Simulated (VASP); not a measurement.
Input:

```
ZrO2
1.0
    0.00000     2.53368     2.53368
    2.53368     0.00000     2.53368
    2.53368     2.53368     0.00000
Zr O
1 2
Direct
  0.00000   0.00000   0.00000
  0.25000   0.25000   0.25000
  0.75000   0.75000   0.75000
```

All values below come from PBEsol GGA, VASP's PBE PAW potentials (set 64) (plane waves; VASP 6.6.1). Settings: 600 eV cut-off, 8×8×8 Γ-centred mesh, Gaussian smearing of 0.050 eV, potentials Zr_sv O.

Each relaxation starts from this cell; other phases were not tried.

Task: The cell is relaxed at 15 GPa. What happens?

Result: The volume per atom goes from 10.84 to 10.28 Å³ (-5.2 %), and the cell becomes a = b = c = 4.978 Å, α = β = γ = 90.00°, space group Fm-3m. The gap on the mesh goes from 3.32 to 3.45 eV.

Task: The cell is relaxed at 30 GPa. What happens?

Result: The volume per atom goes from 10.84 to 9.84 Å³ (-9.2 %), and the cell becomes a = b = c = 4.9061 Å, α = β = γ = 90.00°, space group Fm-3m. The gap on the mesh goes from 3.32 to 3.56 eV.

Failed runs are left out, and for metals the shear rows, which the mesh's noise covers.

The compound is ZrO2 in the fluorite structure, the high-temperature cubic form, which is unstable at 0 K; the monoclinic form is the stable one.
